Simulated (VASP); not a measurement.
```
CELL_PARAMETERS angstrom
      0.00000     3.49000     3.49000
      3.49000     0.00000     3.49000
      3.49000     3.49000     0.00000
ATOMIC_POSITIONS crystal
  Sr 0.99729 0.99108 0.00238
  Cl 0.24109 0.25738 0.24815
  Cl 0.76162 0.75154 0.74947
```

Level of theory: PBE GGA, VASP's PBE PAW potentials (set 64) (plane waves; VASP). Numerical set-up: 300 eV cut-off, 4×4×4 Γ-centred mesh, Fermi-Dirac smearing of 0.050 eV, potentials Sr_sv Cl.

At this cut-off the stress carries a Pulay error, which pulls relaxed volumes low.

Question: Which forces act on the atoms, in eV/Å?

Answer: 
```csv
atom,Fx,Fy,Fz
Sr1,0.119,0.010,0.179
Cl2,-0.084,0.166,0.016
Cl3,-0.034,-0.175,-0.195
```

Question: Give the stress tensor in GPa (positive for a compressed cell).

Answer: 
```
 0.84   0.24   0.41
 0.24   0.90  -0.06
 0.41  -0.06   0.84
```
The pressure is its mean diagonal, 0.86 GPa.

The structure is a typed SrCl2 crystal. The cell was not relaxed at this level, atoms are displaced from their ideal sites.
